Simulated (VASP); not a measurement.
Calculation: PBE GGA with D3 dispersion (Becke-Johnson damping), VASP's PBE PAW potentials (set 64) (plane waves; VASP).

The input files of a VASP run:

### INCAR
```
# general
SYSTEM   =  Ag slab of MoSe2/Ag
PREC     =  Normal
ENCUT    =  350
LREAL    =  Auto
LASPH    =  .TRUE.
SYMPREC  =  1E-4

# electronic loop
EDIFF    =  1E-5
NELM     =  100
NELMIN   =  4
ALGO     =  Normal
LMAXMIX  =  4

# smearing
ISMEAR   =  1
SIGMA    =  0.1

# functional
GGA      =  PE
IVDW     =  12

# ions
IBRION   =  2
NSW      =  70
ISIF     =  2
EDIFFG   =  -0.03

# output
LWAVE    =  .TRUE.
LCHARG   =  .FALSE.

# other
LDIPOL   =  .TRUE.
IDIPOL   =  3
DIPOL    =  0.5 0.5 0.5
```

### POSCAR
```
Ag slab of MoSe2/Ag
1.0
  5.6984470000   0.0000000000   0.0000000000
 -2.8492240000   4.9350000000   0.0000000000
  0.0000000000   0.0000000000  22.0840880000
Ag
16
direct
  0.0000000000   0.0000000000   0.3396110000
  0.3333330000   0.1666670000   0.4465370000
  0.1666670000   0.3333330000   0.5534630000
  0.0000000000   0.0000000000   0.6603890000
  0.0000000000   0.5000000000   0.3396110000
  0.3333330000   0.6666670000   0.4465370000
  0.1666670000   0.8333330000   0.5534630000
  0.0000000000   0.5000000000   0.6603890000
  0.5000000000   0.0000000000   0.3396110000
  0.8333330000   0.1666670000   0.4465370000
  0.6666670000   0.3333330000   0.5534630000
  0.5000000000   0.0000000000   0.6603890000
  0.5000000000   0.5000000000   0.3396110000
  0.8333330000   0.6666670000   0.4465370000
  0.6666670000   0.8333330000   0.5534630000
  0.5000000000   0.5000000000   0.6603890000
```

### KPOINTS
```
Automatic mesh
0
Gamma
5 5 1
0 0 0
```

POTCAR, in this order: Ag (PBE.64 set). Program: vasp_std.

The resulting files:

### OSZICAR
```
       N       E                     dE             d eps       ncg     rms          rms(c)
DAV:   1     0.950032603940E+03    0.95003E+03   -0.68116E+04  1058   0.109E+03
DAV:   2    -0.675847959037E+01   -0.95679E+03   -0.90629E+03  1152   0.276E+02
DAV:   3    -0.433731957985E+02   -0.36615E+02   -0.35698E+02  1138   0.523E+01
DAV:   4    -0.439789878039E+02   -0.60579E+00   -0.60383E+00  1228   0.673E+00
DAV:   5    -0.439917319059E+02   -0.12744E-01   -0.12736E-01  1172   0.960E-01    0.202E+01
DAV:   6    -0.405103942544E+02    0.34813E+01   -0.12397E+01  1147   0.148E+01    0.131E+01
DAV:   7    -0.403799118169E+02    0.13048E+00   -0.37901E-01  1106   0.251E+00    0.655E+00
DAV:   8    -0.403474634726E+02    0.32448E-01   -0.25316E-02  1144   0.925E-01    0.238E-01
DAV:   9    -0.403471511528E+02    0.31232E-03   -0.15116E-03  1148   0.477E-01    0.793E-02
DAV:  10    -0.403471281006E+02    0.23052E-04   -0.44654E-04  1113   0.977E-02    0.471E-02
DAV:  11    -0.403470933275E+02    0.34773E-04   -0.12616E-04  1129   0.416E-02    0.177E-02
DAV:  12    -0.403471160706E+02   -0.22743E-04   -0.24663E-05   721   0.473E-02    0.114E-02
DAV:  13    -0.403472362016E+02   -0.12013E-03   -0.51181E-05   896   0.219E-02    0.663E-03
DAV:  14    -0.403472748209E+02   -0.38619E-04   -0.57142E-06   633   0.110E-02    0.275E-03
DAV:  15    -0.403472998179E+02   -0.24997E-04   -0.49689E-06   646   0.371E-03    0.155E-03
DAV:  16    -0.403473180129E+02   -0.18195E-04   -0.21819E-06   656   0.206E-03    0.105E-03
DAV:  17    -0.403473417667E+02   -0.23754E-04   -0.18378E-06   653   0.200E-03    0.701E-04
DAV:  18    -0.403473549903E+02   -0.13224E-04   -0.47060E-07   653   0.135E-03    0.424E-04
DAV:  19    -0.403473647366E+02   -0.97463E-05   -0.17762E-07   609   0.643E-04
   1 F= -.47730554E+02 E0= -.47732466E+02  d E =-.477306E+02
       N       E                     dE             d eps       ncg     rms          rms(c)
DAV:   1    -0.403522077587E+02   -0.48528E-02   -0.32365E+00  1051   0.501E+00    0.118E-01
DAV:   2    -0.403538900368E+02   -0.16823E-02   -0.17648E-02  1070   0.572E-01    0.806E-02
DAV:   3    -0.403538544594E+02    0.35577E-04   -0.33029E-04  1143   0.583E-02    0.486E-02
DAV:   4    -0.403538513701E+02    0.30893E-05   -0.77617E-05  1076   0.319E-02
   2 F= -.47736398E+02 E0= -.47738432E+02  d E =-.584426E-02
       N       E                     dE             d eps       ncg     rms          rms(c)
DAV:   1    -0.403545245006E+02   -0.67004E-03   -0.62687E-01  1050   0.220E+00    0.536E-02
DAV:   2    -0.403548503921E+02   -0.32589E-03   -0.34682E-03  1070   0.253E-01    0.350E-02
DAV:   3    -0.403548437015E+02    0.66906E-05   -0.64625E-05  1127   0.261E-02    0.211E-02
DAV:   4    -0.403548436293E+02    0.72261E-07   -0.12778E-05   617   0.140E-02
   3 F= -.47737095E+02 E0= -.47739160E+02  d E =-.654121E-02
       N       E                     dE             d eps       ncg     rms          rms(c)
DAV:   1    -0.403549820524E+02   -0.13835E-03   -0.11754E-01  1050   0.955E-01    0.237E-02
DAV:   2    -0.403550426136E+02   -0.60561E-04   -0.64760E-04  1070   0.109E-01    0.153E-02
DAV:   3    -0.403550410462E+02    0.15674E-05   -0.10597E-05   635   0.112E-02    0.909E-03
DAV:   4    -0.403550410306E+02    0.15611E-07   -0.41299E-06   583   0.730E-03
   4 F= -.47737162E+02 E0= -.47739237E+02  d E =-.660841E-02
       N       E                     dE             d eps       ncg     rms          rms(c)
DAV:   1    -0.403579185437E+02   -0.28775E-02   -0.20769E-01  1050   0.125E+00    0.258E-02
DAV:   2    -0.403580385085E+02   -0.11996E-03   -0.12309E-03  1071   0.149E-01    0.201E-02
DAV:   3    -0.403580342622E+02    0.42463E-05   -0.18627E-05   629   0.199E-02    0.141E-02
DAV:   4    -0.403580313179E+02    0.29443E-05   -0.11252E-05   586   0.123E-02
   5 F= -.47737508E+02 E0= -.47739655E+02  d E =-.345934E-03
```

**OUTCAR**
```
------------------------ aborting loop because EDIFF is reached ----------------------------------------
 Edisp (eV)   -7.37948
  FORCE on cell =-STRESS in cart. coord.  units (eV):
  Direction    XX          YY          ZZ          XY          YZ          ZX
  --------------------------------------------------------------------------------------
  Total       0.71302     0.71302    -1.79591    -0.00000     0.00000    -0.00000
  in kB       1.83946     1.83946    -4.63310    -0.00000     0.00000    -0.00000
  external pressure =       -0.32 kB  Pullay stress =        0.00 kB
  volume of cell :      621.05
      direct lattice vectors                 reciprocal lattice vectors
     5.698447000  0.000000000  0.000000000     0.175486409  0.101317140  0.000000000
    -2.849224000  4.935000000  0.000000000     0.000000000  0.202634245  0.000000000
     0.000000000  0.000000000 22.084088000     0.000000000  0.000000000  0.045281471
 POSITION                                       TOTAL-FORCE (eV/Angst)
 -----------------------------------------------------------------------------------
      2.84922      4.93500      7.49262         0.000000     -0.000000     -0.007137
      1.42461      0.82250      9.87199        -0.000000      0.000000     -0.017616
      0.00000      1.64500     12.21210         0.000000     -0.000000      0.017616
      2.84922      4.93500     14.59146         0.000000     -0.000000      0.007137
      4.27384      2.46750      7.49262         0.000000     -0.000000     -0.007137
     -0.00000      3.29000      9.87199        -0.000000     -0.000000     -0.017616
     -1.42461      4.11250     12.21210         0.000000     -0.000000      0.017616
      4.27384      2.46750     14.59146         0.000000     -0.000000      0.007137
     -0.00000      4.93500      7.49262         0.000000     -0.000000     -0.007137
      4.27383      0.82250      9.87199         0.000000      0.000000     -0.017616
      2.84923      1.64500     12.21210         0.000000      0.000000      0.017616
     -0.00000      4.93500     14.59146         0.000000     -0.000000      0.007137
      1.42461      2.46750      7.49262         0.000000     -0.000000     -0.007137
      2.84922      3.29000      9.87199         0.000000      0.000000     -0.017616
      1.42461      4.11250     12.21210        -0.000000      0.000000      0.017616
      1.42461      2.46750     14.59146         0.000000     -0.000000      0.007137
 -----------------------------------------------------------------------------------
    total drift:                                0.000000      0.000000      0.000000
  FREE ENERGIE OF THE ION-ELECTRON SYSTEM (eV)
  ---------------------------------------------------
  free  energy   TOTEN  =       -47.7375082686 eV

  energy  without entropy=      -47.7439498521  energy(sigma->0) =      -47.73965546

 reached required accuracy - stopping structural energy minimisation
```
(Selected blocks of OUTCAR.)

File CONTCAR:
```
Ag slab of MoSe2/Ag
   1.00000000000000
     5.6984469999999998    0.0000000000000000    0.0000000000000000
    -2.8492240000000000    4.9349999999999996    0.0000000000000000
     0.0000000000000000    0.0000000000000000   22.0840880000000013
  Ag
    16
Direct
     1.0000000000000000    1.0000000000000000    0.3392770003071386
     0.3333330000000032    0.1666669999999968    0.4470182781377481
     0.1666669999999968    0.3333330000000032    0.5529817218622518
     1.0000000000000000    1.0000000000000000    0.6607229996928614
     1.0000000000000000    0.5000000000000000    0.3392770003071386
     0.3333330000000032    0.6666669999999968    0.4470182781377481
     0.1666669999999968    0.8333330000000032    0.5529817218622518
     1.0000000000000000    0.5000000000000000    0.6607229996928614
     0.5000000000000000    1.0000000000000000    0.3392770003071386
     0.8333330000000032    0.1666669999999968    0.4470182781377481
     0.6666669999999968    0.3333330000000032    0.5529817218622518
     0.5000000000000000    1.0000000000000000    0.6607229996928614
     0.5000000000000000    0.5000000000000000    0.3392770003071386
     0.8333330000000032    0.6666669999999968    0.4470182781377481
     0.6666669999999968    0.8333330000000032    0.5529817218622518
     0.5000000000000000    0.5000000000000000    0.6607229996928614
```

The cell is a thin slab with vacuum, built from Ag (fcc) and strained in plane to fit MoSe2: at the start, Ag–Ag distances are 2.85 Å within a layer and 2.88 Å between layers. The run moves only the atoms and holds the cell fixed (ISIF = 2), so this is not a strain-free Ag surface.
